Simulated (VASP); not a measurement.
## SiS$_{2}$ (space group I-42d): computed properties

These are r2SCAN meta-GGA, VASP's PBE PAW potentials (set 64) (plane waves; VASP) values and carry that method's errors.

```yaml
space_group: I-42d (122)
cell: a = b = 5.544 Å, c = 8.713 Å, α = β = γ = 90.00°
volume_per_atom: 22.32 Å³/atom
band gap (over mesh and band path): 3.55 eV
smallest direct gap (over mesh and band path): 3.71 eV
density: 2.29 g/cm³
```

```
S2Si
1.0
   -2.77189     2.77189     4.35666
    2.77189    -2.77189     4.35666
    2.77189     2.77189    -4.35666
Si S
2 4
Direct
  0.75000   0.25000   0.50000
  0.00000   0.00000   0.00000
  0.09278   0.12500   0.46778
  0.87500   0.34278   0.96778
  0.65722   0.62500   0.53222
  0.37500   0.90722   0.03222
```

The structure comes from a computed database's SiS2 entry (I-42d); how it stands against other phases isn't given here. It was relaxed first. Symmetry was kept, so distortions that lower it aren't found.
